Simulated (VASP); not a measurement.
The system is Pt2SeS.

```
Pt Se S
1.0
     4.41594    0.00000    0.00000
    -2.20797    3.82432    0.00000
     0.00000    0.00000    4.63674
Pt Se S
2 1 1
Direct
  0.33333 0.66667 0.00000
  0.66667 0.33333 0.00000
  0.00000 0.00000 0.00000
  0.00000 0.00000 0.50000
```

The cell was built by a generator and needn't be a form met in nature.

The cell isn't the ideal one: species swapped into the Na2LiN type (P6/mmm, No. 191).

```yaml
Program: VASP 6.6.1
Task: relaxation of cell and atoms
Functional: PBE
Potentials_or_basis: VASP PAW PBE potentials, release 64 (Pt, Se, S)
Cutoff: 600 eV
k_mesh: 6 × 6 × 4
Occupations: gaussian, width 0.1 eV
Spin: no spin polarisation
```

At the start: pressure 16.4 GPa; volume 19.58 Å³/atom.

How do energy, volume and symmetry change on relaxing?

Over 6 steps the energy falls by 136.7 meV/atom and the volume is 22.75 Å³/atom (+16.2 %); space group P6/mmm (No. 191, to 0.05 Å).

The path:
```tsv
step	energy change (eV)	largest force (eV/Å)	pressure (GPa)	volume (Å³)
1	0.0000	0.0000	16.41	78.30
2	-0.0156	0.0000	-8.66	103.29
3	-0.4801	0.0000	-0.08	89.37
4	-0.4804	0.0000	0.16	89.13
5	-0.5465	0.0000	0.11	90.86
6	-0.5468	0.0000	0.13	90.99
```

Final structure:
```xyz
4
Lattice="4.5786 0.0000 0.0000 -2.2893 3.9652 0.0000 0.0000 0.0000 5.0120" Properties=species:S:1:pos:R:3 pbc="T T T"
Pt    0.0000    2.6435    0.0000
Pt    2.2893    1.3217    0.0000
Se    0.0000    0.0000    0.0000
S     0.0000    0.0000    2.5060
```

Caveat: the volume moved by over 15 % at a fixed basis, so the end points are rough.

The PBE cell relaxation behind this (4 atoms in its input) took 2.8 min of wall time on one MPI rank of Intel Xeon 6975P-C (Granite Rapids). Command: `mpirun -np 1 vasp_std > vasp.out`. The host was shared with other jobs.
